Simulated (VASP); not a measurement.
## SnSe (space group Fm-3m): computed properties

The numbers are results of PBEsol GGA, VASP's PBE PAW potentials (set 64) (plane waves; VASP 6.6.1), not measurements.

* **space group**: Fm-3m (225)
* **cell**: a = b = c = 5.9479 Å, α = β = γ = 90.00°
* **volume per atom**: 26.30 Å³/atom
* **band gap (over mesh and band path)**: 0.08 eV
* **smallest direct gap (over mesh and band path)**: 0.08 eV
* **Hill bulk modulus**: 56.3 GPa
* **Hill shear modulus**: 32.3 GPa
* **Poisson's ratio**: 0.259
* **band-edge character without spin-orbit coupling**: direct, L-W at 0.14 to L-W at 0.14
* **band gap with spin-orbit coupling**: 0.23 eV
* **density**: 6.24 g/cm³
* **C11**: 147 GPa
* **C12**: 11.2 GPa
* **C44**: 18.7 GPa

```
CELL_PARAMETERS angstrom
      0.00000     2.97393     2.97393
      2.97393     0.00000     2.97393
      2.97393     2.97393     0.00000
ATOMIC_POSITIONS crystal
  Sn 0.00000 0.00000 0.00000
  Se 0.50000 0.50000 0.50000
```

Unless said otherwise, spin-orbit coupling is left out, though it shifts the bands of the heavy elements here.

The structure comes from a computed database's SnSe entry (Fm-3m); how it stands against other phases isn't given here. It was relaxed first. Symmetry was kept, so distortions that lower it aren't found.
